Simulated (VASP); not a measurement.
Level of theory: PBE GGA, VASP's PBE PAW potentials (set 64) (plane waves; VASP).

The input files of a VASP run:

File POSCAR:
```
SnS
1
   11.4893280633     0.0000000000     0.0000000000
    0.0000000000     4.0404668552     0.0000000000
    0.0000000000     0.0000000000     4.4040717279
Sn S
4 4
Direct
  0.6223138101   0.2500000000   0.3761679229
  0.3776861899   0.7500000000   0.6238320771
  0.8776861899   0.7500000000   0.8761679229
  0.1223138101   0.2500000000   0.1238320771
  0.3497874397   0.2500000000   0.0209476154
  0.6502125603   0.7500000000   0.9790523846
  0.1502125603   0.7500000000   0.5209476154
  0.8497874397   0.2500000000   0.4790523846
```

### KPOINTS
```
K-points
0
gamma
  2 4 4
```

**INCAR**
```
LWAVE=.TRUE.
PREC=Accurate
GGA=PE   # PBE
LREAL=.FALSE.
ISMEAR=0   # Gaussian
LMAXMIX=4   # l cut-off of mixed one-centre charges
LCHARG=.FALSE.
LASPH=.TRUE.   # aspherical one-centre terms
NELM=100
SIGMA=0.05   # width (eV)
EDIFF=1E-6   # SCF stop (eV)
ALGO=Normal
ENCUT=400   # plane-wave cut-off (eV)
SYSTEM=SnS
```

POTCAR, in this order: Sn_d S (PBE.64 set). Program: vasp_std.

The run wrote:

OSZICAR:
```
       N       E                     dE             d eps       ncg     rms          rms(c)
DAV:   1     0.822037371097E+03    0.82204E+03   -0.32314E+04  1856   0.187E+03
DAV:   2     0.104895127619E+03   -0.71714E+03   -0.69554E+03  1736   0.563E+02
DAV:   3    -0.280545698234E+02   -0.13295E+03   -0.12831E+03  2144   0.197E+02
DAV:   4    -0.365434080103E+02   -0.84888E+01   -0.84103E+01  2032   0.519E+01
DAV:   5    -0.368823736609E+02   -0.33897E+00   -0.33853E+00  2152   0.108E+01    0.113E+01
DAV:   6    -0.354644847937E+02    0.14179E+01   -0.34178E+00  2424   0.833E+00    0.762E+00
DAV:   7    -0.354859845518E+02   -0.21500E-01   -0.97086E-01  2184   0.330E+00    0.291E+00
DAV:   8    -0.354804902357E+02    0.54943E-02   -0.98831E-02  2312   0.190E+00    0.439E-01
DAV:   9    -0.354804449732E+02    0.45263E-04   -0.14159E-02  2192   0.721E-01    0.163E-01
DAV:  10    -0.354807022993E+02   -0.25733E-03   -0.12212E-03  2112   0.167E-01    0.103E-01
DAV:  11    -0.354808558534E+02   -0.15355E-03   -0.43522E-04  2400   0.107E-01    0.303E-02
DAV:  12    -0.354808349428E+02    0.20911E-04   -0.87181E-05  2264   0.472E-02    0.114E-02
DAV:  13    -0.354808381717E+02   -0.32289E-05   -0.11989E-05  1696   0.156E-02    0.558E-03
DAV:  14    -0.354808383096E+02   -0.13790E-06   -0.98722E-07  1224   0.651E-03
   1 F= -.35480838E+02 E0= -.35480838E+02  d E =-.362616E-11
```

### OUTCAR
```
------------------------ aborting loop because EDIFF is reached ----------------------------------------
  FORCE on cell =-STRESS in cart. coord.  units (eV):
  Direction    XX          YY          ZZ          XY          YZ          ZX
  --------------------------------------------------------------------------------------
  Total        0.0886118      0.0030427     -0.1569220      0.0000000     -0.0000000      0.0000000
  in kB        0.6944192      0.0238444     -1.2297416      0.0000000     -0.0000000      0.0000000
  external PRESSURE =      -0.1704926 kB  Pullay stress =       0.0000000 kB
  volume of cell :      204.45
      direct lattice vectors                 reciprocal lattice vectors
    11.489328063  0.000000000  0.000000000     0.087037292  0.000000000  0.000000000
     0.000000000  4.040466855  0.000000000     0.000000000  0.247496152  0.000000000
     0.000000000  0.000000000  4.404071728     0.000000000  0.000000000  0.227062605
  FREE ENERGIE OF THE ION-ELECTRON SYSTEM (eV)
  ---------------------------------------------------
  free  energy   TOTEN  =       -35.4808383096 eV

  energy  without entropy=      -35.4808383096  energy(sigma->0) =      -35.48083831
```
(Selected blocks of OUTCAR.)

File OUTCAR:
```
 val. band max:        5.4193978372   @ k =   0.5000   0.0000   0.5000

 cond. band min:       6.5606397068   @ k =   0.0000   0.0000   0.0000


 Fermi energy:         5.6431535295

 k-point     1 :       0.0000    0.0000    0.0000
  band No.  band energies     occupation
      1     -15.6743      2.00000
      2     -15.6646      2.00000
      3     -15.6575      2.00000
      4     -15.6540      2.00000
      5     -15.6507      2.00000
      6     -15.6471      2.00000
      7     -15.6459      2.00000
      8     -15.6422      2.00000
      9     -15.6364      2.00000
     10     -15.6361      2.00000
     11     -15.6244      2.00000
     12     -15.6197      2.00000
     13     -15.6154      2.00000
     14     -15.6139      2.00000
     15     -15.5974      2.00000
     16     -15.5958      2.00000
     17     -15.5868      2.00000
     18     -15.5845      2.00000
     19     -15.5843      2.00000
     20     -15.5739      2.00000
     21      -7.9708      2.00000
     22      -7.7135      2.00000
     23      -6.7888      2.00000
     24      -6.4068      2.00000
     25      -1.4740      2.00000
     26      -0.5570      2.00000
     27       0.3035      2.00000
     28       0.8852      2.00000
     29       0.9537      2.00000
     30       2.1437      2.00000
     31       2.2443      2.00000
     32       2.3483      2.00000
     33       2.5121      2.00000
     34       2.5656      2.00000
     35       3.3140      2.00000
     36       3.5612      2.00000
     37       3.7300      2.00000
     38       4.3477      2.00000
     39       4.8582      2.00000
     40       5.0629      2.00000
     41       6.5606      0.00000
     42       8.5205      0.00000
     43       8.5238      0.00000
     44       8.5601      0.00000
     45       8.9223      0.00000
     46       9.3317      0.00000
     47       9.6249      0.00000
     48      10.4573      0.00000

 k-point     2 :       0.5000    0.0000    0.0000
  band No.  band energies     occupation
...
```

Unless said otherwise, spin-orbit coupling is left out, though it shifts the bands of the heavy elements here.

The structure comes from a computed database's SnS entry (Pnma); how it stands against other phases isn't given here. It was relaxed first.
